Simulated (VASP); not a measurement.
Computed with PBE GGA, VASP's PBE PAW potentials (set 64) (plane waves; VASP).

A VASP calculation is set up with these files.

### POSCAR
```
Mg2Si
4.4969130
  0.0000000000   0.7071067449   0.7071067449
  0.7071067449   0.0000000000   0.7071067449
  0.7071067449   0.7071067449   0.0000000000
Mg Si
2 1
Cartesian
  0.3535533724   0.3535533724   0.3535533724
  1.0606601173   1.0606601173   1.0606601173
  0.7071067449   0.7071067449   0.0000000000
```

**KPOINTS**
```
k-points along high-symmetry lines
15
Line-mode
Reciprocal
  0.000000   0.000000   0.000000 ! GAMMA
  0.500000   0.000000   0.500000 ! X

  0.500000   0.000000   0.500000 ! X
  0.625000   0.250000   0.625000 ! U

  0.375000   0.375000   0.750000 ! K
  0.000000   0.000000   0.000000 ! GAMMA

  0.000000   0.000000   0.000000 ! GAMMA
  0.500000   0.500000   0.500000 ! L

  0.500000   0.500000   0.500000 ! L
  0.500000   0.250000   0.750000 ! W

  0.500000   0.250000   0.750000 ! W
  0.500000   0.000000   0.500000 ! X
```

INCAR:
```
SYSTEM = Mg2Si
PREC = Accurate
ENCUT = 520
EDIFF = 1E-6
NELM = 100
ALGO = Normal
LREAL = .FALSE.
LASPH = .TRUE.
ISMEAR = 0
SIGMA = 0.05
GGA = PE
LWAVE = .FALSE.
LCHARG = .FALSE.
ICHARG = 11
```

POTCAR, in this order: Mg Si (PBE.64 set). Program: vasp_std. Read from the step before: CHGCAR.

Output of the run:

### OUTCAR
```
 ion  position               nearest neighbor table
   1  0.250  0.250  0.250-   3 2.75   3 2.75   3 2.75   3 2.75   2 3.18   2 3.18   2 3.18   2 3.18
                             2 3.18   2 3.18
   2  0.750  0.750  0.750-   3 2.75   3 2.75   3 2.75   3 2.75   1 3.18   1 3.18   1 3.18   1 3.18
                             1 3.18   1 3.18
   3  0.000  0.000  0.000-   2 2.75   2 2.75   2 2.75   1 2.75   1 2.75   1 2.75   2 2.75   1 2.75
  LATTYP: Found a face centered cubic cell.
 ALAT       =     6.3595950270
 Subroutine PRICEL returns:
 Original cell was already a primitive cell.
 Subroutine GETGRP returns: Found 48 space group operations
The static configuration has the point symmetry O_h .
The dynamic configuration has the point symmetry O_h .
 Subroutine INISYM returns: Found 48 space group operations
   k-points           NKPTS =     90   k-points in BZ     NKDIM =     90   number of bands    NBANDS=      8
   number of dos      NEDOS =    301   number of ions     NIONS =      3
   total plane-waves  NPLWV =  46656
   dimension x,y,z NGX =    36 NGY =   36 NGZ =   36
   dimension x,y,z NGXF=    72 NGYF=   72 NGZF=   72
   ions per type =               2   1
   PREC   = accura    normal or accurate (medium, high low for compatibility)
   ISTART =      0    job   : 0-new  1-cont  2-samecut
   ICHARG =     11    charge: 1-file 2-atom 10-const
   ISPIN  =      1    spin polarized calculation?
   LNONCOLLINEAR =      F non collinear calculations
   LSORBIT =      F    spin-orbit coupling
   INIWAV =      1    electr: 0-lowe 1-rand  2-diag
   ENCUT  =  520.0 eV  38.22 Ry    6.18 a.u.   8.36  8.36  8.36*2*pi/ulx,y,z
   NELM   =    100;   NELMIN=  2; NELMDL= -5     # of ELM steps
   EDIFF  = 0.1E-05   stopping-criterion for ELM
   LREAL  =      F    real-space projection
   NLSPLINE    = F    spline interpolate recip. space projectors
   LMAXMIX     =    2 max onsite mixed and CHGCAR
   VOSKOWN=      0    Vosko Wilk Nusair interpolation
   EDIFFG = 0.1E-04   stopping-criterion for IOM
   NSW    =      0    number of steps for IOM
   NBLOCK =      1;   KBLOCK =      1    inner block; outer block
   IBRION =     -1    ionic relax: 0-MD 1-quasi-New 2-CG
   NFREE  =      0    steps in history (QN), initial steepest desc. (CG)
   ISIF   =      2    stress and relaxation
   ISYM   =      2    0-nonsym 1-usesym 2-fastsym
   TEIN   =    0.0    initial temperature
   TEBEG  =    0.0;   TEEND  =   0.0 temperature during run
   SMASS  =  -3.00    Nose mass-parameter (am)
   PSTRESS=    0.0 pullay stress
   NELECT =       8.0000    total number of electrons
   EFERMI =   0.00;   METHOD = LEGACY
   ISMEAR =     0;   SIGMA  =   0.05  broadening in eV -4-tet -1-fermi 0-gaus
   IALGO  =     38    algorithm
   LDIAG  =      T    sub-space diagonalisation (order eigenvalues)
   IMIX   =      4    mixing-type and parameters
     AMIX     =   0.40;   BMIX     =  1.00
     AMIX_MAG =   1.60;   BMIX_MAG =  1.00
     AMIN     =   0.10
   GGA     = PE    functional components
   VOSKOWN =     0    Vosko Wilk Nusair interpolation
   LHFCALC =     F    Hartree Fock is set to
   LHFONE  =     F    Hartree Fock one center treatment
   AEXX    =    0.0000 exact exchange contribution
   IVDW    =     0    specifies the selected vdW correction
   LEPSILON=     F    determine dielectric tensor
   LRPA    =     F    only Hartree local field effects (RPA)
  energy-cutoff  :      520.00
  volume of cell :       64.30
      direct lattice vectors                 reciprocal lattice vectors
     0.000000000  3.179797514  3.179797514    -0.157242717  0.157242717  0.157242717
     3.179797514  0.000000000  3.179797514     0.157242717 -0.157242717  0.157242717
     3.179797514  3.179797514  0.000000000     0.157242717  0.157242717 -0.157242717
 k-point     1 :   0.0000 0.0000 0.0000  plane waves:    1759
 k-point     2 :   0.0357 0.0000 0.0357  plane waves:    1763
 k-point     3 :   0.0714 0.0000 0.0714  plane waves:    1747
 k-point     4 :   0.1071 0.0000 0.1071  plane waves:    1744
 k-point     5 :   0.1429 0.0000 0.1429  plane waves:    1748
 k-point     6 :   0.1786 0.0000 0.1786  plane waves:    1748
 k-point     7 :   0.2143 0.0000 0.2143  plane waves:    1736
...
```

OSZICAR:
```
       N       E                     dE             d eps       ncg     rms          rms(c)
DAV:   1     0.607354421827E+01    0.60735E+01   -0.28374E+03  1440   0.725E+02
DAV:   2    -0.741842188343E+01   -0.13492E+02   -0.13081E+02  2072   0.632E+01
DAV:   3    -0.773872171150E+01   -0.32030E+00   -0.27700E+00  1888   0.100E+01
DAV:   4    -0.774234879077E+01   -0.36271E-02   -0.36040E-02  2288   0.884E-01
DAV:   5    -0.774237042757E+01   -0.21637E-04   -0.21637E-04  2032   0.465E-02
DAV:   6    -0.774237050695E+01   -0.79379E-07   -0.79447E-07  2232   0.250E-03
   1 F= -.77423705E+01 E0= -.77423427E+01  d E =-.556516E-04
```

### OUTCAR
```
 val. band max:        3.5794046177   @ k =   0.0000   0.0000   0.0000

 cond. band min:       3.7850281965   @ k =   0.5000   0.0000   0.5000



 k-point     1 :       0.0000    0.0000    0.0000
  band No.  band energies     occupation
      1      -5.5152      2.00000
      2       3.5794      1.99793
      3       3.5794      1.99793
      4       3.5794      1.99793
      5       5.4305      0.00000
      6       6.1356      0.00000
      7       6.1356      0.00000
      8       6.1356      0.00000

 k-point     2 :       0.0357    0.0000    0.0357
  band No.  band energies     occupation
      1      -5.4999      2.00000
      2       3.4567      2.00000
      3       3.5261      2.00000
      4       3.5261      2.00000
      5       5.5614      0.00000
      6       6.0839      0.00000
      7       6.2103      0.00000
      8       6.2103      0.00000

 k-point     3 :       0.0714    0.0000    0.0714
  band No.  band energies     occupation
      1      -5.4540      2.00000
      2       3.1603      2.00000
      3       3.3833      2.00000
      4       3.3833      2.00000
      5       5.8739      0.00000
      6       5.9417      0.00000
      7       6.4169      0.00000
      8       6.4169      0.00000

 k-point     4 :       0.1071    0.0000    0.1071
  band No.  band energies     occupation
      1      -5.3779      2.00000
      2       2.7877      2.00000
      3       3.1863      2.00000
      4       3.1863      2.00000
      5       5.7375      0.00000
      6       6.2281      0.00000
      7       6.7187      0.00000
      8       6.7187      0.00000

 k-point     5 :       0.1429    0.0000    0.1429
  band No.  band energies     occupation
      1      -5.2725      2.00000
      2       2.3872      2.00000
      3       2.9658      2.00000
      4       2.9658      2.00000
      5       5.5008      0.00000
      6       6.4177      0.00000
      7       7.0829      0.00000
      8       7.0829      0.00000
...
```

The density is held fixed in this step, so its total energy and stress have no physical meaning.

The compound is Mg2Si in the antifluorite structure. It was relaxed first.
